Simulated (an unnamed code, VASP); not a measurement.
# Cross-check of Si10H (H-terminated Si(111)) between VASP and the unnamed code, part 2 of 3

Aim: how closely do two programs agree when they are given the same cell, functional and k mesh?  The structure shown is the end of the VASP relaxation below.

VASP 6.6.1 and the unnamed code.

So far: Set-up; VASP: relaxation, PBE.

**3. The unnamed code: single point, PBE**

Level of this step: the unnamed code beside VASP: Kohn-Sham DFT, plane waves, PBE (unnamed code).

The unnamed code runs on its default PAW (the set named soft_2) files.

The same cell, functional, mesh and smearing now go to the unnamed code, which takes its cutoff from its data sets.

input.yaml

```yaml
crystal:
  lattice:
    - [3.86694683, 0.0, 0.0]
    - [1.93347342, 3.34887419, 0.0]
    - [0.0, 0.0, 48.14547701]
  atoms:
    - { symbol: Si, position: [0.66666667, 0.66666667, 0.19713584] }
    - { symbol: Si, position: [0.0, 0.0, 0.2130217] }
    - { symbol: Si, position: [0.0, 0.0, 0.26223329] }
    - { symbol: Si, position: [0.33333333, 0.33333333, 0.27864347] }
    - { symbol: Si, position: [0.33333333, 0.33333333, 0.32786883] }
    - { symbol: Si, position: [0.66666667, 0.66666667, 0.344232] }
    - { symbol: Si, position: [0.66666667, 0.66666667, 0.39344188] }
    - { symbol: Si, position: [0.0, 0.0, 0.4098387] }
    - { symbol: Si, position: [0.0, 0.0, 0.45900318] }
    - { symbol: Si, position: [0.33333333, 0.33333333, 0.47543241] }
    - { symbol: Si, position: [0.33333333, 0.33333333, 0.52456759] }
    - { symbol: Si, position: [0.66666667, 0.66666667, 0.54099682] }
    - { symbol: Si, position: [0.66666667, 0.66666667, 0.5901613] }
    - { symbol: Si, position: [0.0, 0.0, 0.60655812] }
    - { symbol: Si, position: [0.0, 0.0, 0.655768] }
    - { symbol: Si, position: [0.33333333, 0.33333333, 0.67213117] }
    - { symbol: Si, position: [0.33333333, 0.33333333, 0.72135653] }
    - { symbol: Si, position: [0.66666667, 0.66666667, 0.73776671] }
    - { symbol: Si, position: [0.66666667, 0.66666667, 0.7869783] }
    - { symbol: Si, position: [0.0, 0.0, 0.80286416] }
    - { symbol: H, position: [0.66666667, 0.66666667, 0.16584884] }
    - { symbol: H, position: [0.0, 0.0, 0.83415116] }
hamiltonian:
  xc: pbe
  pseudopotentials: { kind: paw }
kpoints:
  mp_grid: { grid: [9, 9, 1] }
scf:
  occupations: { method: gaussian, width: 0.03 }
  n_extra_bands: 9
efield:
  axis: 3
  dipole_correction: true
  ramp_width: 0.04
output:
  forces: true
  eigenvalues: true
```

Launch:

```console
$ dft run input.yaml --threads 4 --pin off --max-ram 18432MiB --backend cpu --events-out ev --progress --plain --runs-dir out
```

Numbers of over 12 decimals in the logs are rounded to 6 here.

Log:

```text
scf.n_extra_bands = 9 over 41 filled bands (N_el = 82.0): the run solves 50 bands
Engine: dft, aarch64-unknown-linux-gnu
Pseudopotentials: kind: paw
Pseudopotential: Si, paw, valence charge 4, recommended cutoff 420 eV (normal), Si.paw
Pseudopotential: H, paw, valence charge 1, recommended cutoff 420 eV (normal), H.paw
Functional definition: PBE
  parameter kappa = 0.804
  parameter beta = 0.066725
  exchange = pbe_x(kappa = kappa, mu = beta*pi^2/3)
  correlation = pbe_c(beta = beta)
Crystal: 22 atoms, lattice volume = 623.480 Å³
Basis set: ecut = 420 eV, 12317 PW (Γ), exchange–correlation on 54×54×648 points (8 copies of the dense FFT grid, shifted against one another)
Bands: 50, of which v1, the nominal top of the filled ones, is band 41 counted from 1 (40 counted from 0)
Symmetry: 6 space group operations
k-points: 12 of 81 (time reversal used)
Non-local potential: Si, projectors of the file, l = 0: 2, l = 1: 2, l = 2: 2
Non-local potential: H, projectors of the file, l = 0: 2, l = 1: 1
PAW form: soft (Blöchl's): semilocal exchange-correlation on the pseudo side does not see the compensation charge
PAW one-centre angular grid: Si, 110 points (default); XC on 64 Gauss nodes
PAW one-centre angular grid: H, 110 points (default); XC on 64 Gauss nodes
Initial density: superposition of atomic densities (neutral atoms: chi_scale 0, normalization atom), corrected by the library's trained network
Initial wavefunctions: pseudopotential atomic-orbital guess
Functional: x = pbe(κ = 0.804, μ = 0.219515), c = pbe(β = 0.066725)
SCF iter   1: F=—  HF=-12747.785002 eV  |F-HF|=—  |Δ(HF+E_count)|=         —  Δρ=1.65e-3  dr2=1.69e-1  ethr=1.77e-3  p=0.000 e·Å  D=8.14e-14 V/Å  ΔV_dip=-0.00 eV  dr2_dipole=2.68e-7  V_vac-E_F(+/−)=3.85/3.85 eV  ⟨swp⟩=12.9  Hψ=3779  notcnv=0
efield: sawtooth ramp at fractional position 0.9800 (placed from the atoms, in the widest stretch of the axis that holds none; the zero of the levels goes with the place), width 0.0400; the density the first Hamiltonian is built on has a dipole p = 0.000 e·Å; the dipole correction subtracts the counter field D = 8.14e-14 V/Å, which shifts the + side's vacuum level by -0.00 eV against the − side's; the planar-averaged density in the ramp window peaks in size at 2.5e-6 e/Å³
preconditioner: auto → Resta (q_TF=auto, 1.946 Å⁻¹)  ε∞=4.6  [insulator: Δε(μ)=0.735 eV  Ē_g=7.104 eV  σ=0.030 eV  W_gap=1.00  n_scr=70 (ndim 8)  ℏωp=13.5 eV  f_vac=0.305  D(μ)=0.00/eV (n_scr^D=0)  ε∞_Penn≈4.6  vacuum switching on, ρ_ref=3.7e-3 e/Å³]
SCF iter   2: F=—  HF=-12747.765416 eV  |F-HF|=—  |Δ(HF+E_count)|=   1.96e-2  Δρ=6.29e-4  dr2=8.55e-3  ethr=2.07e-4  p=0.000 e·Å  D=4.27e-5 V/Å  ΔV_dip=-0.00 eV  dr2_dipole=5.10e-7  V_vac-E_F(+/−)=4.26/4.27 eV  ⟨swp⟩=3.7  Hψ=909  notcnv=0  defer=45
SCF iter   3: F=—  HF=-12747.765892 eV  |F-HF|=—  |Δ(HF+E_count)|=   4.76e-4  Δρ=3.60e-4  dr2=1.54e-3  ethr=1.04e-5  p=-0.000 e·Å  D=-1.78e-5 V/Å  ΔV_dip=0.00 eV  dr2_dipole=1.09e-7  V_vac-E_F(+/−)=4.25/4.25 eV  ⟨swp⟩=2.2  Hψ=883  notcnv=0  defer=45
SCF iter   4: F=—  HF=-12747.766079 eV  |F-HF|=—  |Δ(HF+E_count)|=   1.87e-4  Δρ=1.71e-4  dr2=4.60e-4  ethr=1.87e-6  p=0.000 e·Å  D=1.49e-5 V/Å  ΔV_dip=-0.00 eV  dr2_dipole=7.00e-8  V_vac-E_F(+/−)=4.29/4.29 eV  ⟨swp⟩=2.2  Hψ=929  notcnv=0  defer=45
SCF iter   5: F=—  HF=-12747.766158 eV  |F-HF|=—  |Δ(HF+E_count)|=   7.84e-5  Δρ=4.30e-5  dr2=9.72e-5  ethr=5.61e-7  p=-0.000 e·Å  D=-2.15e-5 V/Å  ΔV_dip=0.00 eV  dr2_dipole=1.42e-7  V_vac-E_F(+/−)=4.31/4.31 eV  ⟨swp⟩=2.1  Hψ=917  notcnv=0  defer=45
SCF iter   6: F=—  HF=-12747.766448 eV  |F-HF|=—  |Δ(HF+E_count)|=   2.91e-4  Δρ=2.56e-5  dr2=7.79e-6  ethr=1.19e-7  p=0.000 e·Å  D=9.36e-6 V/Å  ΔV_dip=-0.00 eV  dr2_dipole=2.89e-8  V_vac-E_F(+/−)=4.32/4.32 eV  ⟨swp⟩=2.2  Hψ=882  notcnv=0  defer=45
SCF iter   7: F=—  HF=-12747.766451 eV  |F-HF|=—  |Δ(HF+E_count)|=   2.30e-6  Δρ=7.76e-6  dr2=2.45e-6  ethr=9.50e-9  p=-0.000 e·Å  D=-2.75e-5 V/Å  ΔV_dip=0.00 eV  dr2_dipole=2.42e-7  V_vac-E_F(+/−)=4.32/4.32 eV  ⟨swp⟩=2.2  Hψ=993  notcnv=0  defer=45
SCF iter   8: F=—  HF=-12747.766450 eV  |F-HF|=—  |Δ(HF+E_count)|=   3.31e-7  Δρ=3.20e-6  dr2=3.78e-7  ethr=2.99e-9  p=0.000 e·Å  D=1.57e-5 V/Å  ΔV_dip=-0.00 eV  dr2_dipole=7.71e-8  V_vac-E_F(+/−)=4.32/4.32 eV  ⟨swp⟩=2.1  Hψ=804  notcnv=0  defer=45
SCF iter   9: F=-12747.766450 eV  HF=-12747.766450 eV  |F-HF|=4.90e-8  |Δ(HF+E_count)|=   4.78e-8  Δρ=1.30e-6  dr2=5.27e-8  ethr=1.22e-10  p=-0.000 e·Å  D=-8.07e-6 V/Å  ΔV_dip=0.00 eV  dr2_dipole=1.95e-8  V_vac-E_F(+/−)=4.32/4.32 eV  ⟨swp⟩=18.2  Hψ=3311  notcnv=0
SCF 1 converged in 9 iterations: F = -12747.766450 eV  dr2 = 5.27e-8
  greatest PAW one-centre occupation: 0.633 electrons in one spin orbital (limit 2), on the Si atom at site 9 (counted from 0), in its partial waves of l = 0
SCF converged after 9 iterations
Free energy (F): -12747.766450 eV
Harris-Foulkes:  -12747.766450 eV  (|F-HF|=4.90e-8)
Internal energy: -12747.766450 eV  (E = F + TS)
E sigma→0 (E₀):  -12747.766450 eV
Fermi energy:    2.735494 eV
Dipole field:    D = 0.000098 V/Å  (p = 0.000339 e·Å, saw-weighted, corrected)
Work function:   Φ+ = 4.3179 eV   Φ− = 4.3225 eV
Levels:          The Fermi level and band energies are counted from a zero that moves with the ramp; work functions are not
--- Per-component energies (eV) ---
  E_band       = -213.670540
  E_kinetic    = 828.198433
  E_local      = -41432.936670  (includes V_loc(G=0)·N_el)
  E_nonlocal   = 520.798258
  E_hartree    = 20437.432711
  E_xc         = -1118.583469
  E_vxc        = -953.807586  (∫ρ·V_xc dr)
  E_paw        = -10256.615975  (= ΣΔE_a)
  E_vpaw       = -50.770619  (= ΣTr[D̂ρ^β])
  E_aug_tail   = -0.002318  (compensation charges beyond the density's cutoff)
  E_efield     = 0.000000  (sawtooth field / dipole correction)
  E_vefield    = 0.000000  (∫n·V_field dr)
  E_ewald      = 18273.942580
  E_smearing   = -0.000000  (= −TS)
  E_closure    = 0.000000  (closes the sum)
  Σ components = -12747.766450   (vs F -12747.766450, Δ=0.00e0)
--- Forces (eV/Å), atoms counted from 1 ---
  atom   1  Si    -0.00000000    -0.00000000     0.00495857
  atom   2  Si    -0.00000000     0.00000000     0.00791987
  atom   3  Si     0.00000000    -0.00000000    -0.03314387
  atom   4  Si    -0.00000000     0.00000000     0.01400717
  atom   5  Si     0.00000000    -0.00000000    -0.02875745
  atom   6  Si    -0.00000000     0.00000000     0.01680849
  atom   7  Si    -0.00000000    -0.00000000    -0.00790089
  atom   8  Si    -0.00000000     0.00000000    -0.00852220
  atom   9  Si     0.00000000    -0.00000000     0.01770463
  atom  10  Si     0.00000000     0.00000000    -0.02829213
  atom  11  Si     0.00000000    -0.00000000     0.02828312
  atom  12  Si    -0.00000000     0.00000000    -0.01771908
  atom  13  Si    -0.00000000    -0.00000000     0.00851901
  atom  14  Si    -0.00000000     0.00000000     0.00788254
  atom  15  Si     0.00000000    -0.00000000    -0.01680456
  atom  16  Si    -0.00000000     0.00000000     0.02873715
  atom  17  Si     0.00000000    -0.00000000    -0.01399709
  atom  18  Si    -0.00000000     0.00000000     0.03312592
  atom  19  Si     0.00000000    -0.00000000    -0.00790920
  atom  20  Si    -0.00000000     0.00000000    -0.00497017
  atom  21  H      0.00000000     0.00000000     0.02301924
  atom  22  H     -0.00000000    -0.00000000    -0.02301738
  max |Σ_I F_I| component: 6.83e-5 eV/Å
--- Band table (eV; the first three rows and the last of 12) ---
  k-point 0: bands = [... 37 lower, 2.2647, 2.2647, 2.3661, 2.3661, 3.8798, 3.9293, 4.0141, 4.1272, ... 5 higher]
  k-point 1: bands = [... 37 lower, 1.9375, 2.0374, 2.0944, 2.2045, 4.5071, 4.5558, 4.5976, 4.6383, ... 5 higher]
  k-point 2: bands = [... 37 lower, 1.5054, 1.6711, 1.6815, 1.8049, 3.7507, 3.9266, 4.0590, 4.1591, ... 5 higher]
  k-point 11: bands = [... 37 lower, 0.0441, 0.2480, 0.2501, 0.2501, 4.1324, 4.1375, 4.1376, 4.5387, ... 5 higher]
```

Elapsed: 20 s, on 4 threads of Arm Neoverse V1, shared host; peak memory 1.1 GiB.

**4. Differences**

Known differences besides the PAW data sets themselves: the cutoff is 420 eV in the unnamed code and 320 eV in VASP (PREC = Normal, projectors in real space); VASP leaves aspherical gradient terms in its spheres out (LASPH is not set), the unnamed code keeps them. Total energies have different zeros and are not compared.

Compared:

```csv
quantity,unnamed code,VASP,difference
gap on the k mesh (eV),0.740,0.745,-0.004
```

At this near-relaxed geometry the largest component of a force difference is 30 meV/Å.

**5. The unnamed code: band structure, PBE**

Levels along a path test the potential and the projectors away from the mesh points.

input.yaml

```yaml
crystal:
  lattice:
    - [3.8669468306, 0.0, 0.0]
    - [1.9334734153, 3.3488741904, 0.0]
    - [0.0, 0.0, 48.1454770087]
  atoms:
    - { symbol: Si, position: [0.66666667, 0.66666667, 0.1971358404] }
    - { symbol: Si, position: [0.0, 0.0, 0.2130217003] }
    - { symbol: Si, position: [0.0, 0.0, 0.2622332925] }
    - { symbol: Si, position: [0.33333333, 0.33333333, 0.2786434692] }
    - { symbol: Si, position: [0.33333333, 0.33333333, 0.3278688289] }
    - { symbol: Si, position: [0.66666667, 0.66666667, 0.3442319979] }
    - { symbol: Si, position: [0.66666667, 0.66666667, 0.3934418841] }
    - { symbol: Si, position: [0.0, 0.0, 0.4098386964] }
    - { symbol: Si, position: [0.0, 0.0, 0.4590031846] }
    - { symbol: Si, position: [0.33333333, 0.33333333, 0.4754324057] }
    - { symbol: Si, position: [0.33333333, 0.33333333, 0.5245675943] }
    - { symbol: Si, position: [0.66666667, 0.66666667, 0.5409968154] }
    - { symbol: Si, position: [0.66666667, 0.66666667, 0.5901613036] }
    - { symbol: Si, position: [0.0, 0.0, 0.6065581159] }
    - { symbol: Si, position: [0.0, 0.0, 0.6557680021] }
    - { symbol: Si, position: [0.33333333, 0.33333333, 0.6721311711] }
    - { symbol: Si, position: [0.33333333, 0.33333333, 0.7213565308] }
    - { symbol: Si, position: [0.66666667, 0.66666667, 0.7377667075] }
    - { symbol: Si, position: [0.66666667, 0.66666667, 0.7869782997] }
    - { symbol: Si, position: [0.0, 0.0, 0.8028641596] }
    - { symbol: H, position: [0.66666667, 0.66666667, 0.1658488446] }
    - { symbol: H, position: [0.0, 0.0, 0.8341511554] }
hamiltonian:
  xc: pbe
  pseudopotentials: { kind: paw }
kpoints:
  mp_grid: { grid: [9, 9, 1] }
  band_path:
    path:
      - [0.0, 0.0, 0.0]
      - [0.0, -0.03846, 0.0]
      - [0.0, -0.07692, 0.0]
      - [0.0, -0.15385, 0.0]
      - [0.0, -0.19231, 0.0]
      - [0.0, -0.26923, 0.0]
      - [0.0, -0.30769, 0.0]
      - [0.0, -0.34615, 0.0]
      - [0.0, -0.42308, 0.0]
      - [0.0, -0.46154, 0.0]
      - [0.0, -0.5, 0.0]
      - [0.02564, -0.48718, 0.0]
      - [0.05128, -0.47436, 0.0]
      - [0.10256, -0.44872, 0.0]
      - [0.12821, -0.4359, 0.0]
      - [0.17949, -0.41026, 0.0]
      - [0.20513, -0.39744, 0.0]
      - [0.25641, -0.37179, 0.0]
      - [0.28205, -0.35897, 0.0]
      - [0.30769, -0.34615, 0.0]
      - [0.33333, -0.33333, 0.0]
      - [0.30769, -0.30769, 0.0]
      - [0.25641, -0.25641, 0.0]
      - [0.23077, -0.23077, 0.0]
      - [0.20513, -0.20513, 0.0]
      - [0.15385, -0.15385, 0.0]
      - [0.12821, -0.12821, 0.0]
      - [0.07692, -0.07692, 0.0]
      - [0.05128, -0.05128, 0.0]
      - [0.0, 0.0, 0.0]
    npoints: 1
scf:
  occupations: { method: gaussian, width: 0.03 }
  n_extra_bands: 17
efield:
  axis: 3
  dipole_correction: true
  ramp_width: 0.04
output:
  forces: true
  eigenvalues: true
```

Log:

```text
[...]
Crystal: 22 atoms, lattice volume = 623.480 Å³
Basis set: ecut = 420 eV, 12317 PW (Γ), exchange–correlation on 54×54×648 points (8 copies of the dense FFT grid, shifted against one another)
Bands: 58, of which v1, the nominal top of the filled ones, is band 41 counted from 1 (40 counted from 0)
Symmetry: 6 space group operations
[...]
k-point 0: bands = [... 37 lower, 2.2646, 2.2646, 2.3660, 2.3660, 3.8798, 3.9293, 4.0141, 4.1272, ... 13 higher]
  k-point 1: bands = [... 37 lower, 1.9375, 2.0374, 2.0943, 2.2045, 4.5071, 4.5558, 4.5976, 4.6383, ... 13 higher]
  k-point 2: bands = [... 37 lower, 1.5054, 1.6711, 1.6815, 1.8048, 3.7506, 3.9266, 4.0589, 4.1590, ... 13 higher]
  k-point 11: bands = [... 37 lower, 0.0440, 0.2480, 0.2500, 0.2501, 4.1324, 4.1375, 4.1375, 4.5387, ... 13 higher]
[key lines of the parts left out:]
SCF converged after 9 iterations
Free energy (F): -12747.766450 eV
Fermi energy:    2.735471 eV
Dipole field:    D = 0.000075 V/Å  (p = 0.000257 e·Å, saw-weighted, corrected)
Work function:   Φ+ = 4.3184 eV   Φ− = 4.3219 eV
```

It took 46 s on 4 threads; peak memory 1.5 GiB; 3 min of CPU time.

(Part 2 of 3 ends here.)

[Lines on the potential files, build, host, timing and source positions are cut from VASP's logs without a mark.]

[Logs are printed without paths, hosts, clocks, repeated set-up lines and the standing remarks that a program may print on its own settings, such as how far it seeks lower states.]

[Hosts, paths, dates, database ids (printed as entryN), source tags and the programs' standing remarks are cut or masked in the printed files.]
